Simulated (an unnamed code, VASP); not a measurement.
**Sr3BiRu: VASP beside the unnamed code**

```
CELL_PARAMETERS angstrom
5.23901 0.00000 0.00000
0.00000 5.23901 0.00000
0.00000 0.00000 5.23901
ATOMIC_POSITIONS crystal
Ru 0.50000 0.50000 0.50000
Bi 0.00000 0.00000 0.00000
Sr 0.00000 0.50000 0.50000
Sr 0.50000 0.00000 0.50000
Sr 0.50000 0.50000 0.00000
```

Alike in both runs: task single point; functional PBE; k mesh 7 × 7 × 7; no spin polarisation.

|  | VASP | unnamed code |
| --- | --- | --- |
| version | VASP 6.6.1 | unnamed code |
| potentials or method | VASP PAW PBE potentials, release 64 (Ru_pv, Bi_d, Sr_sv) | PAW plane waves |
| plane-wave cutoff (eV) | 520 | 420 |
| occupations | fermi-dirac, width 0.1 eV | fermi-dirac |
| valence electrons in the cell | 59 | 61 |

VASP gave:

| Property | Result |
| --- | --- |
| pressure (GPa) | 9.0 |

Q: Which values does the unnamed code return?

A: Pressure (GPa): 8.5.

The two sets of potentials don't hold the same shells in valence.
